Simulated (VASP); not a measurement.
Input:

```xyz
3
Lattice="2.0234 -3.5046 0.0000 2.0234 3.5046 0.0000 0.0000 0.0000 5.4815" Properties=species:S:1:pos:R:3 pbc="T T T"
Te     2.0234     1.1682     1.3664
Te     2.0234    -1.1682     4.1150
Pt     2.0234    -3.5046     0.0000
```

Computed with r2SCAN meta-GGA, VASP's PBE PAW potentials (set 64) (plane waves; VASP). Run with 400 eV cut-off, 10×10×6 Γ-centred mesh, tetrahedra with Blöchl corrections, potentials Te Pt.

Problem. Give the energies of bands 3 to 14 at the high-symmetry points, in eV from the Fermi level.

Solution. 
| band | Γ | M | K | A | L | H |
|---|---|---|---|---|---|---|
| 3 | -6.90 | -6.98 | -6.87 | -5.95 | -7.38 | -6.33 |
| 4 | -6.01 | -5.42 | -5.75 | -5.95 | -5.70 | -6.15 |
| 5 | -6.01 | -5.06 | -5.75 | -5.04 | -5.61 | -6.15 |
| 6 | -4.09 | -4.03 | -4.63 | -4.11 | -4.80 | -4.34 |
| 7 | -4.09 | -3.79 | -4.63 | -4.11 | -3.80 | -4.34 |
| 8 | -2.98 | -3.72 | -3.94 | -2.47 | -3.73 | -4.06 |
| 9 | -0.68 | -3.60 | -2.52 | -1.69 | -3.52 | -3.85 |
| 10 | -0.68 | -3.42 | -2.11 | -1.18 | -2.68 | -2.91 |
| 11 | 1.06 | -3.10 | -2.11 | -1.18 | -1.08 | -2.91 |
| 12 | 1.15 | 0.17 | -0.26 | 2.06 | 0.61 | 2.03 |
| 13 | 1.15 | 2.25 | -0.26 | 2.06 | 1.33 | 2.03 |
| 14 | 3.28 | 3.77 | 2.77 | 4.29 | 3.87 | 5.69 |

It has no gap at this level: it comes out as a metal or semimetal.

The compound is PtTe2 in the 1T layered structure. It was relaxed first, which changed the volume by +6 %.
